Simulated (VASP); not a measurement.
Input:

```
CELL_PARAMETERS angstrom
      0.00000     2.19500     2.19500
      2.19500     0.00000     2.19500
      2.19500     2.19500     0.00000
ATOMIC_POSITIONS crystal
  Nb 0.99289 0.00448 0.99962
  N  0.50711 0.49552 0.50038
```

Level of theory: LDA (Ceperley-Alder, Perdew-Zunger), VASP's LDA PAW potentials (set 64) (plane waves; VASP). Settings: 400 eV cut-off, 8×8×8 Γ-centred mesh, Fermi-Dirac smearing of 0.10 eV, potentials Nb_sv N.

At this cut-off the stress carries a Pulay error, which pulls relaxed volumes low.

Question: What does the run give for the energy per atom (σ→0), pressure, band gap (on the k-mesh) with the smallest direct gap where there is one?

Answer: 
```
Property                                                    Result
------------------------  ----------------------------------------
band gap (on the k-mesh)  none (metal, semimetal or under 0.01 eV)
energy per atom (σ→0)                              -11.403 eV/atom
pressure                                                -10.83 GPa
```

Total energies compare only between runs with the same potentials, cut-off and functional.

The structure is a typed NbN crystal. The cell was not relaxed at this level, atoms are displaced from their ideal sites. The k-mesh is coarse (spacing up to 0.31 per Å, 2π included), so the numbers may not be converged in it. VASP warned that the highest band is occupied, so more bands are needed.
